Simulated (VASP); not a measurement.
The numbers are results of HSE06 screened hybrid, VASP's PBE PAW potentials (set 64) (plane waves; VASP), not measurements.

A VASP calculation is set up with these files.

**POSCAR**
```
OSi63
1.0
 10.9370747000   0.0000000000   0.0000000000
  0.0000000000  10.9370747000   0.0000000000
  0.0000000000   0.0000000000  10.9370747000
Si O
63 1
Cart
  5.4769131871  10.9314726921   0.0510600110
  6.8517099757   1.3934291508   1.4030083975
  8.2093257126   2.7564636252   0.0050334813
  9.5575843489   4.1053948588   1.4138257790
  8.2043698200   0.0099331639   2.7715380640
  9.5107622914   1.4182638821   4.1527929874
 10.9362541700  10.9355263777   0.0132811096
  1.3618938272   1.3610459196   1.3980201662
  2.7081347187   2.7068353112  10.8950335615
  4.0707853850   4.0694740822   1.3204003037
  5.4633648322   5.4620404028  10.9297175541
  6.8670511162   6.8654477553   1.3213501066
  8.2395169757   8.2375439329  10.8963251940
  9.5808589426   9.5798546096   1.3940862798
  2.7299638238  10.9129988322   2.7769870678
  4.0949446250   1.3654807196   4.1218309427
  5.4211942929   2.7422718980   2.7367950135
  6.6108111846   4.3017475003   4.0332679715
  8.1725416191   5.4975037002   2.7446626955
  9.5608967514   6.8340297187   4.1135010796
  5.4641060378  10.9261715773   5.4717690893
  6.8091995274   1.4002104554   6.8404216262
  8.0514122480   2.8768881028   5.4372848373
  9.5243199898   4.1162686319   6.8316876666
  8.1863422452   0.0105816920   8.2084995511
  9.5623910281   1.3605961750   9.5841265380
 10.9333154448   5.4745364536   0.0508569992
  1.3946459003   6.8501181665   1.4028196477
  2.7577454580   8.2072424503   0.0045947810
  4.1068716253   9.5556926036   1.4135715358
 10.9140970632   2.7284696532   2.7770417925
  1.3662424792   4.0933566482   4.1218658516
  2.7441050523   5.4200749434   2.7372248154
  4.3025659424   6.6096709005   4.0339614422
  5.4992813281   8.1704599317   2.7454300341
  6.8348062302   9.5600281803   4.1137883998
  0.0165705388   0.0153802263   5.5009365417
  1.3927591653   1.3917666257   6.8604271633
  2.7664046955   2.7647762012   5.4882300014
  4.1141112240   4.1120294874   6.9071413802
  6.8866226482   6.8855021865   6.8979388676
  8.2230208561   8.2215355018   5.4754938829
  9.5812624966   9.5801835257   6.8600213661
  2.7428097822  10.9025167244   8.2051687919
  4.1034273972   1.3122271142   9.5890048802
  5.4309323317   2.7235482342   8.2436842812
  6.8183164049   4.0992125166   9.5740746599
  8.1957850650   5.4814062282   8.2334802497
  9.5937122726   6.8201400658   9.5820575672
  0.0113682415   8.2031250540   2.7713098313
  1.4195502483   9.5095231777   4.1530026260
 10.9271581539   5.4626909564   5.4715154728
  1.4017481567   6.8080737633   6.8398868055
  2.8794975500   8.0495909440   5.4370796217
  4.1176060666   9.5234703278   6.8315289336
 10.9037237761   2.7411201595   8.2048607306
  1.3131633628   4.1009306599   9.5884455615
  2.7253549252   5.4288296638   8.2437783663
  4.1006368135   6.8175580631   9.5740821375
  5.4829028104   8.1950366563   8.2339123320
  6.8217890748   9.5920956024   9.5823811756
  0.0124559522   8.1848854411   8.2078779403
  1.3615739615   9.5616652274   9.5846500860
  5.4469904477   5.4455787120   4.5481746973
```

INCAR:
```
SYSTEM  =  OSi63
PREC  =  Normal; ENCUT  =  400; LREAL  =  Auto
LASPH  =  .TRUE.; ISYM  =  0; NELECT  =  260.0
EDIFF  =  1E-5; NELM  =  50; NELMIN  =  4
ALGO  =  Normal
ISMEAR  =  0; SIGMA  =  0.05
GGA  =  PE; LHFCALC  =  .TRUE.; AEXX  =  0.25
HFSCREEN  =  0.2; PRECFOCK  =  Fast
ISIF  =  0
LWAVE  =  .FALSE.; LCHARG  =  .FALSE.
```

KPOINTS:
```
Automatic mesh
0
Gamma
1 1 1
0 0 0
```

POTCAR, in this order: Si O (PBE.64 set). Program: vasp_gam. Read from the step before: WAVECAR.

What VASP printed:

### OSZICAR
```
       N       E                     dE             d eps       ncg     rms          rms(c)
DAV:   1    -0.386352541142E+03   -0.38635E+03   -0.12501E+01   330   0.803E+00    0.190E+01
DAV:   2    -0.386467779131E+03   -0.11524E+00   -0.56276E-01   354   0.154E+00    0.125E+01
DAV:   3    -0.386437495512E+03    0.30284E-01   -0.67305E-02   408   0.694E-01    0.756E+00
DAV:   4    -0.386438787265E+03   -0.12918E-02   -0.56382E-02   363   0.441E-01    0.439E+00
DAV:   5    -0.386435358677E+03    0.34286E-02   -0.51458E-03   360   0.173E-01    0.256E+00
DAV:   6    -0.386434022170E+03    0.13365E-02   -0.63101E-03   378   0.174E-01    0.143E+00
DAV:   7    -0.386434296987E+03   -0.27482E-03   -0.21394E-03   360   0.805E-02    0.822E-01
DAV:   8    -0.386433989917E+03    0.30707E-03   -0.26957E-04   378   0.554E-02    0.481E-01
DAV:   9    -0.386434010247E+03   -0.20330E-04   -0.54860E-04   369   0.437E-02    0.260E-01
DAV:  10    -0.386434025456E+03   -0.15208E-04   -0.62687E-05   324   0.164E-02    0.145E-01
DAV:  11    -0.386434011163E+03    0.14293E-04   -0.48770E-05   324   0.174E-02    0.804E-02
DAV:  12    -0.386434019183E+03   -0.80198E-05   -0.34406E-05   297   0.103E-02
   1 F= -.38643402E+03 E0= -.38643402E+03  d E =-.380765E-07
```

**OUTCAR**
```
------------------------ aborting loop because EDIFF is reached ----------------------------------------
  volume of cell :     1308.29
      direct lattice vectors                 reciprocal lattice vectors
    10.937074700  0.000000000  0.000000000     0.091432127  0.000000000  0.000000000
     0.000000000 10.937074700  0.000000000     0.000000000  0.091432127  0.000000000
     0.000000000  0.000000000 10.937074700     0.000000000  0.000000000  0.091432127
 POSITION                                       TOTAL-FORCE (eV/Angst)
 -----------------------------------------------------------------------------------
      5.47691     10.93147      0.05106         0.014111      0.023729      0.059860
      6.85171      1.39343      1.40301        -0.041558     -0.013653     -0.032877
      8.20933      2.75646      0.00503        -0.037139     -0.028622      0.051126
      9.55758      4.10539      1.41383        -0.007103      0.022404     -0.030641
      8.20437      0.00993      2.77154        -0.032404      0.021287     -0.031766
      9.51076      1.41826      4.15279         0.006763     -0.012088     -0.043513
     10.93625     10.93553      0.01328         0.028840      0.028475      0.058019
      1.36189      1.36105      1.39802         0.005347      0.001139     -0.020952
      2.70813      2.70684     10.89503        -0.024617     -0.027149      0.046001
      4.07079      4.06947      1.32040        -0.001741     -0.003763     -0.002723
      5.46336      5.46204     10.92972         0.019298      0.022945      0.002621
      6.86705      6.86545      1.32135        -0.005558     -0.009429     -0.005681
      8.23952      8.23754     10.89633        -0.037719     -0.037157      0.054160
      9.58086      9.57985      1.39409        -0.018552     -0.024608     -0.006516
      2.72996     10.91300      2.77699         0.006250      0.027452     -0.036592
      4.09494      1.36548      4.12183        -0.017805      0.015562     -0.009002
      5.42119      2.74227      2.73680         0.025081      0.026781     -0.003582
      6.61081      4.30175      4.03327        -0.341659      0.324262      0.085964
      8.17254      5.49750      2.74466        -0.008704      0.028448     -0.012256
      9.56090      6.83403      4.11350        -0.024898      0.013130     -0.004706
      5.46411     10.92617      5.47177         0.017426      0.020534      0.038010
      6.80920      1.40021      6.84042        -0.019711      0.001693      0.006339
      8.05141      2.87689      5.43728        -0.000782     -0.024111      0.108485
      9.52432      4.11627      6.83169        -0.010992      0.009230      0.009063
      8.18634      0.01058      8.20850         0.000723      0.022491     -0.029207
      9.56239      1.36060      9.58413        -0.022963      0.034410     -0.035079
     10.93332      5.47454      0.05086         0.022160      0.018544      0.053273
      1.39465      6.85012      1.40282        -0.011681     -0.042952     -0.030913
      2.75775      8.20724      0.00459        -0.034189     -0.027674      0.057817
      4.10687      9.55569      1.41357         0.023194     -0.007283     -0.028631
     10.91410      2.72847      2.77704         0.027847      0.009807     -0.035153
      1.36624      4.09336      4.12187         0.024055     -0.014138     -0.008104
      2.74411      5.42007      2.73722         0.016863      0.020712     -0.006461
      4.30257      6.60967      4.03396         0.337629     -0.347292      0.082551
      5.49928      8.17046      2.74543         0.023526     -0.001659     -0.016903
      6.83481      9.56003      4.11379         0.018904     -0.030043     -0.003565
      0.01657      0.01538      5.50094         0.007822      0.008786      0.185114
      1.39276      1.39177      6.86043        -0.002760     -0.009057     -0.152455
      2.76640      2.76478      5.48823        -0.066346     -0.061232      0.194790
      4.11411      4.11203      6.90714        -0.002766      0.004432     -0.016084
      6.88662      6.88550      6.89794         0.003111      0.008101     -0.012270
      8.22302      8.22154      5.47549         0.020120      0.026509      0.198935
      9.58126      9.58018      6.86002        -0.014073     -0.017973     -0.154517
      2.74281     10.90252      8.20517        -0.034070      0.027631     -0.023420
      4.10343      1.31223      9.58900         0.085670      0.003695     -0.014656
      5.43093      2.72355      8.24368        -0.096412      0.004600     -0.003863
      6.81832      4.09921      9.57407         0.008752     -0.001188     -0.015961
      8.19579      5.48141      8.23348         0.002332      0.133189      0.006120
      9.59371      6.82014      9.58206        -0.004920     -0.094000     -0.021091
      0.01137      8.20313      2.77131         0.019037     -0.029230     -0.031062
      1.41955      9.50952      4.15300        -0.005529      0.003299     -0.047161
     10.92716      5.46269      5.47152         0.016998      0.023308      0.039770
      1.40175      6.80807      6.83989         0.006916     -0.029846      0.008372
      2.87950      8.04959      5.43708        -0.039256      0.006830      0.113146
      4.11761      9.52347      6.83153         0.011003     -0.015690      0.013238
     10.90372      2.74112      8.20486         0.020561     -0.028522     -0.024299
      1.31316      4.10093      9.58845         0.013652      0.086235     -0.015110
      2.72535      5.42883      8.24378        -0.000198     -0.089866     -0.008843
      4.10064      6.81756      9.57408         0.003442     -0.002066     -0.022267
      5.48290      8.19504      8.23391         0.132551      0.000281      0.000263
      6.82179      9.59210      9.58238        -0.086597     -0.008641     -0.019148
      0.01246      8.18489      8.20788         0.018193      0.007587     -0.023622
      1.36157      9.56167      9.58465         0.038306     -0.029592     -0.039782
      5.44699      5.44558      4.54817         0.026223      0.031006     -0.392602
 -----------------------------------------------------------------------------------
    total drift:                               -0.012955     -0.027213      0.085517
  FREE ENERGIE OF THE ION-ELECTRON SYSTEM (eV)
  ---------------------------------------------------
  free  energy   TOTEN  =      -386.4340191827 eV

  energy  without entropy=     -386.4340191446  energy(sigma->0) =     -386.43401916

  exchange ACFDT corr.  =         0.00000000  see jH, gK, PRB 81, 115126
```
(Selected blocks of OUTCAR.)

The cell is charged, with a uniform compensating background. The supercell is sampled at Γ alone, which is coarse: total energies, pressure and levels can be off, energies of defects by several tenths of an eV.

The cell is a supercell with a defect, built from Si (diamond): O_Si, charge -2. The cell's shape comes from a PBE relaxation. The run is not spin-polarised, so no state with unpaired spins was tried.
